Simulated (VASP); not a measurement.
The cell holds one Zn (hcp) (0 0 0 1) slab, with vacuum along c, ions free to move until forces fall under 0.03 eV/Å, no reconstruction beyond this cell, dipole correction on.

Here is the system:

```yaml
crystal:
  lattice:
    - [2.67745, 0.00000, 0.00000]
    - [-1.33873, 2.31874, 0.00000]
    - [0.00000, 0.00000, 24.47367]
  atoms:
    - { symbol: Zn, position: [0.66667, 0.33333, 0.34948] }
    - { symbol: Zn, position: [0.66667, 0.33333, 0.54979] }
    - { symbol: Zn, position: [0.33333, 0.66667, 0.45021] }
    - { symbol: Zn, position: [0.33333, 0.66667, 0.65052] }
```

Computed with PBE GGA, VASP's PBE PAW potentials (set 64) (plane waves; VASP 6.6.1). Settings: 400 eV cut-off, 12×12×1 Γ-centred mesh, first-order Methfessel-Paxton smearing of 0.10 eV, potentials Zn.

Slab and bulk use different k-meshes, so the surface energy is good to a few per cent at best.

Problem. Predict its surface energy, work function, band gap (on the k-mesh).

Solution. 
```json
{
 "surface_energy": "0.30 J/m²",
 "work_function": "3.86 eV",
 "band gap (on the k-mesh)": "none (metal, semimetal or under 0.01 eV)"
}
```

The cell is a thin slab with vacuum, built from Zn (hcp): (001) face.
